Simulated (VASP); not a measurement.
These are PBEsol GGA, VASP's PBE PAW potentials (set 64) (plane waves; VASP 6.6.1) values and carry that method's errors.

Input for VASP

INCAR:
```
# general
SYSTEM   =  PbS
PREC     =  Accurate
ENCUT    =  500   # plane-wave cut-off (eV)
LREAL    =  .FALSE.
LASPH    =  .TRUE.

# electronic loop
EDIFF    =  1E-6   # SCF stop (eV)
NELM     =  100
ALGO     =  Normal
LMAXMIX  =  4   # l cut-off of mixed one-centre charges

# smearing
ISMEAR   =  0   # Gaussian
SIGMA    =  0.05

# functional
GGA      =  PS   # PBEsol

# ions
IBRION   =  2   # conjugate gradients
NSW      =  40   # most ionic steps
ISIF     =  3   # ions, shape and volume
EDIFFG   =  -0.02
PSTRESS  =  450   # kbar

# output
LWAVE    =  .FALSE.
LCHARG   =  .FALSE.
```

POSCAR:
```
PbS
1.0
  0.0000000000   2.6883187222   2.6883187222
  2.6883187222   0.0000000000   2.6883187222
  2.6883187222   2.6883187222   0.0000000000
Pb S
1 1
Cart
  0.0000000000   0.0000000000   0.0000000000
  2.6883187222   2.6883187222   2.6883187222
```

File KPOINTS:
```
Automatic
0
G
  9 9 9
0 0 0
```

POTCAR, in this order: Pb_d S (PBE.64 set). Program: vasp_std.

Energy and stress use the plane-wave basis of the starting cell.

**Question.** Predict the energy per atom (σ→0), volume per atom.

**Answer.** 
The energy per atom (σ→0) is -3922 meV/atom. The volume per atom is 17.96 Å^3/atom.

**OSZICAR**
```
...
       N       E                     dE             d eps       ncg     rms          rms(c)
DAV:   1    -0.784531462867E+01    0.15289E-01   -0.13563E-02  1268   0.265E+00    0.154E-01
DAV:   2    -0.784493091892E+01    0.38371E-03   -0.81750E-04  1214   0.710E-01    0.452E-02
DAV:   3    -0.784486888372E+01    0.62035E-04   -0.25070E-04  1220   0.368E-01    0.773E-03
DAV:   4    -0.784487053633E+01   -0.16526E-05   -0.77275E-06  1004   0.294E-02    0.440E-03
DAV:   5    -0.784487185680E+01   -0.13205E-05   -0.62738E-07   670   0.155E-02    0.113E-03
DAV:   6    -0.784487213693E+01   -0.28013E-06   -0.30058E-07   508   0.718E-03
   5 F= 0.22442690E+01 E0= 0.22442699E+01  d E =-.141365E+00
```

The compound is PbS in the rock salt structure. This run relaxes it under an external pressure of 45 GPa, where the structure is hypothetical: real PbS leaves rock salt at far lower pressure. F and E0 in the last OSZICAR line include the pressure–volume term, and the energy in the answer doesn't. Symmetry was kept, so distortions that lower it aren't found.
